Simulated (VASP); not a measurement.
Method: vdW-DF2, VASP's PBE PAW potentials (set 64) (plane waves; VASP 6.6.1).

Input for VASP

**KPOINTS**
```
Automatic mesh
0
Gamma
15 15 15
0 0 0
```

POSCAR:
```
W
1.0
 -1.5800000000   1.5800000000   1.5800000000
  1.5800000000  -1.5800000000   1.5800000000
  1.5800000000   1.5800000000  -1.5800000000
W
1
Direct
  0.0000000000   0.0000000000   0.0000000000
```

**INCAR**
```
IBRION  =  2
ISIF  =  3
LCHARG  =  .FALSE.
SYSTEM  =  W
ZAB_VDW  =  -1.8867
ENCUT  =  520
SIGMA  =  0.1
AGGAC  =  0.0
PREC  =  Accurate
LREAL  =  .FALSE.   # projection in real space or not
LASPH  =  .TRUE.   # aspherical one-centre terms
ISMEAR  =  1
EDIFF  =  1E-6
EDIFFG  =  -0.01   # ionic stop
LWAVE  =  .FALSE.
ALGO  =  Normal   # blocked Davidson
GGA  =  ML
LUSE_VDW  =  .TRUE.
LMAXMIX  =  6   # l cut-off of mixed one-centre charges
NSW  =  60
NELM  =  100
```

POTCAR, in this order: W_sv (PBE.64 set). Program: vasp_std.

What VASP printed:

**OSZICAR**
```
...
DAV:   2    -0.863647659521E+01    0.17911E+02   -0.40968E+01  2667   0.691E+01    0.163E+01
DAV:   3    -0.758500993794E+01    0.10515E+01   -0.32562E+00  2735   0.214E+01    0.537E+00
DAV:   4    -0.762169696409E+01   -0.36687E-01   -0.13749E-01  2755   0.449E+00    0.179E+00
DAV:   5    -0.764255472337E+01   -0.20858E-01   -0.23454E-02  2684   0.157E+00    0.935E-02
DAV:   6    -0.764256505373E+01   -0.10330E-04   -0.19839E-04  2871   0.164E-01    0.269E-02
DAV:   7    -0.764257996218E+01   -0.14908E-04   -0.32107E-05  2754   0.654E-02    0.103E-02
DAV:   8    -0.764257879605E+01    0.11661E-05   -0.14077E-06  2731   0.124E-02    0.231E-03
DAV:   9    -0.764257754849E+01    0.12476E-05   -0.45731E-07  1376   0.967E-03    0.527E-04
DAV:  10    -0.764257766446E+01   -0.11597E-06   -0.14478E-08  1362   0.155E-03
   2 F= -.76425777E+01 E0= -.76427754E+01  d E =0.710398E+00
       N       E                     dE             d eps       ncg     rms          rms(c)
DAV:   1    -0.178863522075E+02   -0.10244E+02   -0.19435E+02  2673   0.190E+02    0.395E+01
DAV:   2    -0.995724030586E+01    0.79291E+01   -0.11535E+01  2682   0.510E+01    0.735E+00
DAV:   3    -0.845456824917E+01    0.15027E+01   -0.39012E+00  2706   0.268E+01    0.929E+00
DAV:   4    -0.845444155354E+01    0.12670E-03   -0.83572E-02  2718   0.390E+00    0.911E-01
DAV:   5    -0.844922265004E+01    0.52189E-02   -0.29613E-02  2832   0.223E+00    0.161E-01
DAV:   6    -0.844920590087E+01    0.16749E-04   -0.31822E-04  2739   0.269E-01    0.890E-02
DAV:   7    -0.844919735914E+01    0.85417E-05   -0.58683E-05  2874   0.993E-02    0.196E-02
DAV:   8    -0.844919796421E+01   -0.60507E-06   -0.44851E-07  1629   0.851E-03
   3 F= -.84491980E+01 E0= -.84493972E+01  d E =-.962226E-01
       N       E                     dE             d eps       ncg     rms          rms(c)
DAV:   1    -0.845987489764E+01   -0.10678E-01   -0.21682E-01  2700   0.722E+00    0.114E+00
DAV:   2    -0.845171536744E+01    0.81595E-02   -0.12550E-02  2685   0.152E+00    0.248E-01
DAV:   3    -0.845036898511E+01    0.13464E-02   -0.39383E-03  2744   0.814E-01    0.221E-01
DAV:   4    -0.845039858974E+01   -0.29605E-04   -0.81957E-05  2723   0.120E-01    0.235E-02
DAV:   5    -0.845039608241E+01    0.25073E-05   -0.81255E-06  2853   0.368E-02    0.202E-03
DAV:   6    -0.845039550391E+01    0.57849E-06   -0.12597E-07  1427   0.546E-03
   4 F= -.84503955E+01 E0= -.84505912E+01  d E =-.974202E-01
       N       E                     dE             d eps       ncg     rms          rms(c)
DAV:   1    -0.845074886931E+01   -0.35279E-03   -0.80145E-03  2706   0.139E+00    0.217E-01
DAV:   2    -0.845044891689E+01    0.29995E-03   -0.46402E-04  2688   0.291E-01    0.480E-02
DAV:   3    -0.845039911587E+01    0.49801E-04   -0.14514E-04  2736   0.156E-01    0.421E-02
DAV:   4    -0.845040140335E+01   -0.22875E-05   -0.30504E-06  2692   0.232E-02    0.519E-03
DAV:   5    -0.845040117731E+01    0.22604E-06   -0.27660E-07  1363   0.694E-03
   5 F= -.84504012E+01 E0= -.84505963E+01  d E =-.974259E-01
       N       E                     dE             d eps       ncg     rms          rms(c)
DAV:   1    -0.845040148981E+01   -0.86467E-07   -0.11445E-06  1338   0.168E-02    0.253E-03
DAV:   2    -0.845040144132E+01    0.48489E-07   -0.86030E-08  1326   0.399E-03
   6 F= -.84504014E+01 E0= -.84505966E+01  d E =-.264017E-06
       N       E                     dE             d eps       ncg     rms          rms(c)
DAV:   1    -0.845040300495E+01   -0.15151E-05   -0.96639E-06  2721   0.487E-02    0.739E-03
DAV:   2    -0.845040255907E+01    0.44588E-06   -0.60433E-07  1332   0.106E-02
   7 F= -.84504026E+01 E0= -.84505978E+01  d E =-.138177E-05
       N       E                     dE             d eps       ncg     rms          rms(c)
DAV:   1    -0.845040251026E+01    0.49469E-06   -0.19455E-07  1326   0.577E-03    0.167E-03
DAV:   2    -0.845040249123E+01    0.19034E-07   -0.90043E-09  1329   0.132E-03
   8 F= -.84504025E+01 E0= -.84505976E+01  d E =0.678438E-07
       N       E                     dE             d eps       ncg     rms          rms(c)
DAV:   1    -0.845040247745E+01    0.32812E-07   -0.20234E-09  1323   0.677E-04    0.538E-05
DAV:   2    -0.845040247633E+01    0.11237E-08   -0.23022E-10  1329   0.215E-04
   9 F= -.84504025E+01 E0= -.84505976E+01  d E =0.827456E-07
       N       E                     dE             d eps       ncg     rms          rms(c)
DAV:   1    -0.845040249793E+01   -0.20478E-07   -0.46625E-09  1323   0.108E-03    0.174E-04
DAV:   2    -0.845040249724E+01    0.68985E-09   -0.30947E-10  1329   0.231E-04
  10 F= -.84504025E+01 E0= -.84505976E+01  d E =0.618336E-07
       N       E                     dE             d eps       ncg     rms          rms(c)
DAV:   1    -0.845040254118E+01   -0.43253E-07   -0.14732E-08  1329   0.194E-03    0.286E-04
DAV:   2    -0.845040253956E+01    0.16239E-08   -0.11415E-09  1323   0.438E-04
  11 F= -.84504025E+01 E0= -.84505977E+01  d E =0.195150E-07
       N       E                     dE             d eps       ncg     rms          rms(c)
DAV:   1    -0.845040262650E+01   -0.85317E-07   -0.59350E-08  1329   0.389E-03    0.562E-04
DAV:   2    -0.845040261961E+01    0.68883E-08   -0.46186E-09  1329   0.884E-04
  12 F= -.84504026E+01 E0= -.84505977E+01  d E =-.605373E-07
       N       E                     dE             d eps       ncg     rms          rms(c)
DAV:   1    -0.845040280081E+01   -0.17431E-06   -0.23750E-07  1323   0.778E-03    0.112E-03
DAV:   2    -0.845040278104E+01    0.19769E-07   -0.18515E-08  1329   0.177E-03
  13 F= -.84504028E+01 E0= -.84505979E+01  d E =-.221967E-06
       N       E                     dE             d eps       ncg     rms          rms(c)
DAV:   1    -0.845040315605E+01   -0.35524E-06   -0.95010E-07  1329   0.156E-02    0.224E-03
DAV:   2    -0.845040309959E+01    0.56460E-07   -0.74087E-08  1323   0.354E-03
  14 F= -.84504031E+01 E0= -.84505983E+01  d E =-.540517E-06
       N       E                     dE             d eps       ncg     rms          rms(c)
DAV:   1    -0.845040391881E+01   -0.76276E-06   -0.39080E-06  2655   0.311E-02    0.459E-03
DAV:   2    -0.845040371518E+01    0.20363E-06   -0.25797E-07  1320   0.691E-03
  15 F= -.84504037E+01 E0= -.84505989E+01  d E =-.115611E-05
       N       E                     dE             d eps       ncg     rms          rms(c)
DAV:   1    -0.845040562084E+01   -0.17020E-05   -0.15500E-05  2721   0.618E-02    0.921E-03
DAV:   2    -0.845040486468E+01    0.75616E-06   -0.10300E-06  1320   0.138E-02
  16 F= -.84504049E+01 E0= -.84506002E+01  d E =-.230560E-05
       N       E                     dE             d eps       ncg     rms          rms(c)
DAV:   1    -0.845040972536E+01   -0.41045E-05   -0.61966E-05  2688   0.124E-01    0.184E-02
DAV:   2    -0.845040684832E+01    0.28770E-05   -0.42045E-06  2670   0.275E-02    0.397E-03
DAV:   3    -0.845040642526E+01    0.42307E-06   -0.12432E-06  1466   0.146E-02
  17 F= -.84504064E+01 E0= -.84506017E+01  d E =-.386618E-05
       N       E                     dE             d eps       ncg     rms          rms(c)
DAV:   1    -0.845042029076E+01   -0.13442E-04   -0.27926E-04  2697   0.260E-01    0.411E-02
DAV:   2    -0.845040944177E+01    0.10849E-04   -0.16388E-05  2697   0.544E-02    0.919E-03
DAV:   3    -0.845040779746E+01    0.16443E-05   -0.51553E-06  2697   0.294E-02    0.775E-03
DAV:   4    -0.845040756198E+01    0.23548E-06   -0.96322E-08  1320   0.435E-03
  18 F= -.84504076E+01 E0= -.84506029E+01  d E =-.500291E-05
```

**OUTCAR**
```
------------------------ aborting loop because EDIFF is reached ----------------------------------------
  FORCE on cell =-STRESS in cart. coord.  units (eV):
  Direction    XX          YY          ZZ          XY          YZ          ZX
  --------------------------------------------------------------------------------------
  Total        0.0027362      0.0027362      0.0027362      0.0000000      0.0000000     -0.0000000
  in kB        0.2565930      0.2565930      0.2565930      0.0000000      0.0000000     -0.0000000
  external PRESSURE =       0.2565930 kB  Pullay stress =       0.0000000 kB
  volume of cell :       17.09
      direct lattice vectors                 reciprocal lattice vectors
    -1.622506250  1.622506250  1.622506250     0.000000000  0.308165223  0.308165223
     1.622506250 -1.622506250  1.622506250     0.308165223  0.000000000  0.308165223
     1.622506250  1.622506250 -1.622506250     0.308165223  0.308165223  0.000000000
 POSITION                                       TOTAL-FORCE (eV/Angst)
 -----------------------------------------------------------------------------------
      0.00000      0.00000      0.00000        -0.000000      0.000000     -0.000000
 -----------------------------------------------------------------------------------
    total drift:                                0.000000     -0.000000      0.000000
  FREE ENERGIE OF THE ION-ELECTRON SYSTEM (eV)
  ---------------------------------------------------
  free  energy   TOTEN  =        -8.4504075620 eV

  energy  without entropy=       -8.4509936152  energy(sigma->0) =       -8.45060291

 reached required accuracy - stopping structural energy minimisation
```
(Selected blocks of OUTCAR.)

CONTCAR:
```
W
   1.00000000000000
    -1.6225062497279985    1.6225062497279985    1.6225062497279985
     1.6225062497279985   -1.6225062497279985    1.6225062497279985
     1.6225062497279985    1.6225062497279985   -1.6225062497279985
  W
     1
Direct
     0.0000000000000000    0.0000000000000000    0.0000000000000000
```

OUTCAR:
```
 val. band max:       10.5754054201   @ k =  -0.3333   0.4000   0.2667

 cond. band min:      10.7410556016   @ k =  -0.2667   0.3333   0.1333


 Fermi energy:        10.6043622019

 k-point     1 :       0.0000    0.0000    0.0000
  band No.  band energies     occupation
      1     -63.5866      2.00000
      2     -27.2984      2.00000
      3     -27.2984      2.00000
      4     -27.2984      2.00000
      5       1.5365      2.00000
      6       9.4973      2.00000
      7       9.4973      2.00000
      8       9.4973      2.00000
      9      12.7019      0.00000
     10      12.7020      0.00000
     11      25.0842      0.00000

 k-point     2 :       0.0667    0.0000    0.0000
  band No.  band energies     occupation
      1     -63.5824      2.00000
      2     -27.3447      2.00000
      3     -27.3132      2.00000
      4     -27.2985      2.00000
      5       1.7334      2.00000
      6       9.3827      2.00000
      7       9.4724      2.00000
      8       9.6846      2.00000
      9      12.5265     -0.00000
     10      12.7046      0.00000
     11      25.2424      0.00000

 k-point     3 :       0.1333    0.0000    0.0000
  band No.  band energies     occupation
      1     -63.5708      2.00000
      2     -27.4741      2.00000
      3     -27.3547      2.00000
      4     -27.2989      2.00000
      5       2.2951      2.00000
      6       9.0752      2.00000
      7       9.3538      2.00000
      8      10.2371      2.00000
      9      12.1959     -0.00000
     10      12.7239      0.00000
     11      25.5798      0.00000

 k-point     4 :       0.2000    0.0000    0.0000
  band No.  band energies     occupation
      1     -63.5535      2.00000
      2     -27.6606      2.00000
      3     -27.4154      2.00000
      4     -27.2994      2.00000
      5       3.1243      2.00000
      6       8.6596      2.00000
      7       9.1091      2.00000
      8      11.1265     -0.00000
      9      12.0475     -0.00000
...
```

Energy and stress use the plane-wave basis of the starting cell. Unless said otherwise, spin-orbit coupling is left out, though it shifts the bands of the heavy elements here.

The crystal is W in the bcc structure, a metal: the "val. band max" and "cond. band min" lines give levels on the k-mesh just below and above the Fermi energy, and their spacing is no band gap. This run relaxes it. Symmetry was kept, so distortions that lower it aren't found.
